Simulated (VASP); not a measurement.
All values below come from vdW-DF-cx, VASP's PBE PAW potentials (set 64) (plane waves; VASP).

VASP input:

**KPOINTS**
```
k-points along high-symmetry lines
15
Line-mode
Reciprocal
  0.000000   0.000000   0.000000 ! GAMMA
  0.000000   0.500000   0.000000 ! X

  0.000000   0.500000   0.000000 ! X
  0.500000   0.500000   0.000000 ! M

  0.500000   0.500000   0.000000 ! M
  0.000000   0.000000   0.000000 ! GAMMA

  0.000000   0.000000   0.000000 ! GAMMA
  0.500000   0.500000   0.500000 ! R

  0.500000   0.500000   0.500000 ! R
  0.000000   0.500000   0.000000 ! X

  0.500000   0.500000   0.500000 ! R
  0.500000   0.500000   0.000000 ! M
```

### INCAR
```
SYSTEM  =  Al3Sc
PREC  =  Accurate; ENCUT  =  520; LREAL  =  .FALSE.
LASPH  =  .TRUE.; ICHARG  =  11
EDIFF  =  1E-7; NELM  =  100; ALGO  =  Normal
LMAXMIX  =  4
ISMEAR  =  0; SIGMA  =  0.05
GGA  =  CX; LUSE_VDW  =  .TRUE.; AGGAC  =  0.0
LWAVE  =  .FALSE.; LCHARG  =  .FALSE.; LORBIT  =  11
```

### POSCAR
```
Al3Sc
4.0844430
  0.9999999965   0.0000000000   0.0000000000
  0.0000000000   0.9999999965   0.0000000000
  0.0000000000   0.0000000000   0.9999999965
Sc Al
1 3
Cart
  0.0000000000   0.0000000000   0.0000000000
  0.0000000000   0.4999999983   0.4999999983
  0.4999999983   0.0000000000   0.4999999983
  0.4999999983   0.4999999983   0.0000000000
```

POTCAR, in this order: Sc_sv Al (PBE.64 set). Program: vasp_std. Read from the step before: CHGCAR.

The run wrote:

File OUTCAR:
```
 ion  position               nearest neighbor table
   1  0.000  0.000  0.000-   2 2.89   3 2.89   4 2.89   2 2.89   3 2.89   2 2.89   4 2.89   2 2.89
                             3 2.89   4 2.89   3 2.89   4 2.89
   2  0.000  0.500  0.500-   1 2.89   3 2.89   4 2.89   1 2.89   4 2.89   1 2.89   3 2.89   1 2.89
                             3 2.89   4 2.89   4 2.89   3 2.89
   3  0.500  0.000  0.500-   1 2.89   2 2.89   4 2.89   1 2.89   4 2.89   2 2.89   4 2.89   4 2.89
                             1 2.89   2 2.89   1 2.89   2 2.89
   4  0.500  0.500  0.000-   1 2.89   2 2.89   3 2.89   2 2.89   3 2.89   1 2.89   3 2.89   3 2.89
                             1 2.89   2 2.89   2 2.89   1 2.89
  LATTYP: Found a simple cubic cell.
 ALAT       =     4.0844429859
 Subroutine PRICEL returns:
 Original cell was already a primitive cell.
 Subroutine GETGRP returns: Found 48 space group operations
The static configuration has the point symmetry O_h .
The dynamic configuration has the point symmetry O_h .
 Subroutine INISYM returns: Found 48 space group operations
   k-points           NKPTS =     90   k-points in BZ     NKDIM =     90   number of bands    NBANDS=     14
   number of dos      NEDOS =    301   number of ions     NIONS =      4
   total plane-waves  NPLWV =  27000
   dimension x,y,z NGX =    30 NGY =   30 NGZ =   30
   dimension x,y,z NGXF=    60 NGYF=   60 NGZF=   60
   ions per type =               1   3
   PREC   = accura    normal or accurate (medium, high low for compatibility)
   ISTART =      0    job   : 0-new  1-cont  2-samecut
   ICHARG =     11    charge: 1-file 2-atom 10-const
   ISPIN  =      1    spin polarized calculation?
   LNONCOLLINEAR =      F non collinear calculations
   LSORBIT =      F    spin-orbit coupling
   INIWAV =      1    electr: 0-lowe 1-rand  2-diag
   ENCUT  =  520.0 eV  38.22 Ry    6.18 a.u.   7.59  7.59  7.59*2*pi/ulx,y,z
   NELM   =    100;   NELMIN=  2; NELMDL= -5     # of ELM steps
   EDIFF  = 0.1E-06   stopping-criterion for ELM
   LREAL  =      F    real-space projection
   NLSPLINE    = F    spline interpolate recip. space projectors
   LMAXMIX     =    4 max onsite mixed and CHGCAR
   VOSKOWN=      0    Vosko Wilk Nusair interpolation
   EDIFFG = 0.1E-05   stopping-criterion for IOM
   NSW    =      0    number of steps for IOM
   NBLOCK =      1;   KBLOCK =      1    inner block; outer block
...
```

OSZICAR:
```
       N       E                     dE             d eps       ncg     rms          rms(c)
DAV:   1     0.124114144460E+03    0.12411E+03   -0.85524E+03  2520   0.130E+03
DAV:   2    -0.556659376757E+01   -0.12968E+03   -0.12767E+03  2526   0.360E+02
DAV:   3    -0.136086268181E+02   -0.80420E+01   -0.75093E+01  3940   0.747E+01
DAV:   4    -0.137571257393E+02   -0.14850E+00   -0.14813E+00  3510   0.102E+01
DAV:   5    -0.137611121386E+02   -0.39864E-02   -0.39840E-02  3552   0.164E+00
DAV:   6    -0.137611772760E+02   -0.65137E-04   -0.65133E-04  3588   0.272E-01
DAV:   7    -0.137611796034E+02   -0.23274E-05   -0.23267E-05  3666   0.445E-02
DAV:   8    -0.137611796279E+02   -0.24492E-07   -0.25096E-07  2710   0.509E-03
   1 F= -.13761180E+02 E0= -.13760577E+02  d E =-.120562E-02
```

File OUTCAR:
```
 val. band max:        7.0640881326   @ k =   0.2857   0.5000   0.0000

 cond. band min:       7.1029157640   @ k =   0.3214   0.3214   0.0000



 k-point     1 :       0.0000    0.0000    0.0000
  band No.  band energies     occupation
      1     -41.5085      2.00000
      2     -20.3290      2.00000
      3     -20.3290      2.00000
      4     -20.3290      2.00000
      5      -2.7584      2.00000
      6       4.6607      2.00000
      7       4.6607      2.00000
      8       5.4439      2.00000
      9       5.4439      2.00000
     10       5.4439      2.00000
     11       8.5448      0.00000
     12       8.5548      0.00000
     13       8.5548      0.00000
     14       8.5548      0.00000

 k-point     2 :       0.0000    0.0357    0.0000
  band No.  band energies     occupation
      1     -41.5085      2.00000
      2     -20.3295      2.00000
      3     -20.3290      2.00000
      4     -20.3290      2.00000
      5      -2.7466      2.00000
      6       4.5076      2.00000
      7       4.6699      2.00000
      8       5.4453      2.00000
      9       5.4453      2.00000
     10       5.5630      2.00000
     11       8.5474      0.00000
     12       8.5474      0.00000
     13       8.5586      0.00000
     14       8.5974      0.00000

 k-point     3 :       0.0000    0.0714    0.0000
  band No.  band energies     occupation
      1     -41.5084      2.00000
      2     -20.3307      2.00000
      3     -20.3289      2.00000
      4     -20.3289      2.00000
      5      -2.7112      2.00000
      6       4.1822      2.00000
      7       4.6975      2.00000
      8       5.4496      2.00000
      9       5.4496      2.00000
     10       5.7912      2.00000
     11       8.5260      0.00000
     12       8.5260      0.00000
     13       8.5699      0.00000
     14       8.7485      0.00000

 k-point     4 :       0.0000    0.1071    0.0000
  band No.  band energies     occupation
      1     -41.5083      2.00000
...
```

The density is held fixed in this step, so its total energy and stress have no physical meaning.

The compound is Al3Sc in the L1_2 structure. It was relaxed first. It is a metal: the "val. band max" and "cond. band min" that VASP prints are only the sampled levels nearest the Fermi level on either side, not the edges of a gap.
